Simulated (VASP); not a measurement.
Here is the system:

```
LiGe64
1.0
   11.56740     0.00000     0.00000
    0.00000    11.56740     0.00000
    0.00000     0.00000    11.56740
Ge Li
64 1
Direct
  0.50000   0.00000   0.00000
  0.62500   0.12500   0.12500
  0.75000   0.25000   0.00000
  0.87500   0.37500   0.12500
  0.75000   0.00000   0.25000
  0.87500   0.12500   0.37500
  0.00000   0.00000   0.00000
  0.12500   0.12500   0.12500
  0.25000   0.25000   0.00000
  0.37401   0.37355   0.12512
  0.50000   0.50000   0.00000
  0.62500   0.62500   0.12500
  0.75000   0.75000   0.00000
  0.87500   0.87500   0.12500
  0.25000   0.00000   0.25000
  0.37125   0.12086   0.37193
  0.49785   0.24619   0.25377
  0.62541   0.37913   0.37851
  0.75000   0.50000   0.25000
  0.87500   0.62500   0.37500
  0.50000   0.00000   0.50000
  0.62500   0.12500   0.62500
  0.75000   0.25000   0.50000
  0.87500   0.37500   0.62500
  0.75000   0.00000   0.75000
  0.87500   0.12500   0.87500
  0.00000   0.50000   0.00000
  0.12500   0.62500   0.12500
  0.25000   0.75000   0.00000
  0.37500   0.87500   0.12500
  0.00000   0.25000   0.25000
  0.12604   0.37293   0.37655
  0.24725   0.50198   0.25104
  0.37594   0.62669   0.37536
  0.50000   0.75000   0.25000
  0.62500   0.87500   0.37500
  0.00000   0.00000   0.50000
  0.12500   0.12500   0.62500
  0.25351   0.24929   0.50046
  0.37607   0.37914   0.62646
  0.49953   0.49756   0.50341
  0.62500   0.62500   0.62500
  0.75000   0.75000   0.50000
  0.87500   0.87500   0.62500
  0.25000   0.00000   0.75000
  0.37500   0.12500   0.87500
  0.50000   0.25000   0.75000
  0.62500   0.37500   0.87500
  0.75000   0.50000   0.75000
  0.87500   0.62500   0.87500
  0.00000   0.75000   0.25000
  0.12500   0.87500   0.37500
  0.00000   0.50000   0.50000
  0.12500   0.62500   0.62500
  0.25000   0.75000   0.50000
  0.37500   0.87500   0.62500
  0.00000   0.25000   0.75000
  0.12500   0.37500   0.87500
  0.25000   0.50000   0.75000
  0.37500   0.62500   0.87500
  0.50000   0.75000   0.75000
  0.62500   0.87500   0.87500
  0.00000   0.75000   0.75000
  0.12500   0.87500   0.87500
  0.37608   0.37745   0.37539
```

Level of theory: PBE GGA, VASP's PBE PAW potentials (set 64) (plane waves; VASP). Run with PREC = Normal, LREAL = Auto, ISYM = 0, EDIFF = 1E-5, 400 eV cut-off, 1×1×1 Γ-centred mesh, Gaussian smearing of 0.050 eV, potentials Ge Li. Starting moments (MAGMOM): 65*0.0154. The cell's moment is fixed (NUPDOWN = 1).

The cell's shape and volume are held fixed. The supercell is sampled at Γ alone, which is coarse: total energies, pressure and levels can be off, energies of defects by several tenths of an eV.

Problem. The ions are relaxed. Give the cell that the relaxation ends in.

Solution. 
```
LiGe64
1.0
   11.56740     0.00000     0.00000
    0.00000    11.56740     0.00000
    0.00000     0.00000    11.56740
Ge Li
64 1
Direct
  0.49849   0.99836   0.00019
  0.62897   0.12292   0.12131
  0.75018   0.24969   0.00036
  0.87590   0.37600   0.12474
  0.75016   0.99831   0.25167
  0.87582   0.12636   0.37431
  0.99871   0.99863   0.00043
  0.12520   0.12549   0.12359
  0.24846   0.24830   0.00076
  0.37536   0.37580   0.12317
  0.49953   0.49908   0.00113
  0.62614   0.62611   0.12383
  0.74913   0.74893   0.00072
  0.87558   0.87591   0.12399
  0.24813   0.99831   0.24986
  0.37560   0.12351   0.37399
  0.50255   0.24447   0.24777
  0.62714   0.37622   0.37495
  0.74904   0.49926   0.25041
  0.87581   0.62541   0.37421
  0.49975   0.99829   0.50144
  0.62605   0.12567   0.62440
  0.74940   0.24840   0.50159
  0.87579   0.37593   0.62423
  0.74910   0.99883   0.75087
  0.87556   0.12574   0.87408
  0.99823   0.49824   0.00033
  0.12237   0.62928   0.12109
  0.24990   0.74961   0.00005
  0.37590   0.87597   0.12427
  0.99911   0.24832   0.25041
  0.12442   0.37606   0.37425
  0.24473   0.50309   0.24727
  0.37577   0.62802   0.37437
  0.49994   0.74918   0.25016
  0.62594   0.87596   0.37412
  0.99837   0.99844   0.50014
  0.12277   0.12295   0.62760
  0.24636   0.24529   0.50462
  0.37632   0.37678   0.62647
  0.50319   0.50345   0.50572
  0.62945   0.62975   0.62794
  0.75047   0.74988   0.50022
  0.87597   0.87634   0.62449
  0.25003   0.99819   0.75197
  0.37585   0.12633   0.87436
  0.49993   0.24842   0.75137
  0.62577   0.37602   0.87452
  0.75017   0.49829   0.75203
  0.87592   0.62624   0.87441
  0.99802   0.74963   0.25165
  0.12564   0.87592   0.37423
  0.99893   0.49927   0.50161
  0.12525   0.62646   0.62463
  0.24835   0.74938   0.50166
  0.37581   0.87594   0.62433
  0.99828   0.24973   0.75191
  0.12586   0.37601   0.87450
  0.24821   0.49975   0.75140
  0.37589   0.62552   0.87447
  0.49847   0.74986   0.75221
  0.62599   0.87617   0.87450
  0.99887   0.74923   0.75101
  0.12563   0.87590   0.87413
  0.37533   0.37600   0.37557
``` The cell ends with 1.00 μB, on the first 30 sites 0.01 0.01 0.01 0.01 0.01 0.01 0.01 0.01 0.01 0.01 0.01 0.01 0.01 0.01 0.01 0.01 0.01 0.01 0.01 0.01 0.01 0.01 0.01 0.01 0.01 0.01 0.01 0.01 0.01 0.01 μB.

Problem. How much energy does the relaxation gain?

Solution. The energy (σ→0) changes by -5.2 meV/atom, in 13 ionic steps. Part of this gain depends on the start, in which the atoms near Li are shifted slightly off their ideal sites.

```tsv
step	E(σ→0) (eV)	max force (eV/Å)	pressure (GPa)	volume (Å³)
1	-281.2900	1.015	2.88	1547.77
2	-281.4202	0.356	2.84	1547.77
3	-281.4403	0.455	2.85	1547.77
4	-281.4851	0.253	2.81	1547.77
5	-281.5625	0.323	2.68	1547.77
6	-281.5908	0.346	2.68	1547.77
7	-281.5934	0.356	2.69	1547.77
8	-281.6076	0.245	2.69	1547.77
9	-281.6211	0.122	2.69	1547.77
10	-281.6242	0.070	2.69	1547.77
11	-281.6255	0.042	2.69	1547.77
12	-281.6255	0.047	2.69	1547.77
13	-281.6263	0.030	2.69	1547.77
```

The cell is a supercell with a defect, built from Ge (diamond): Li_i.
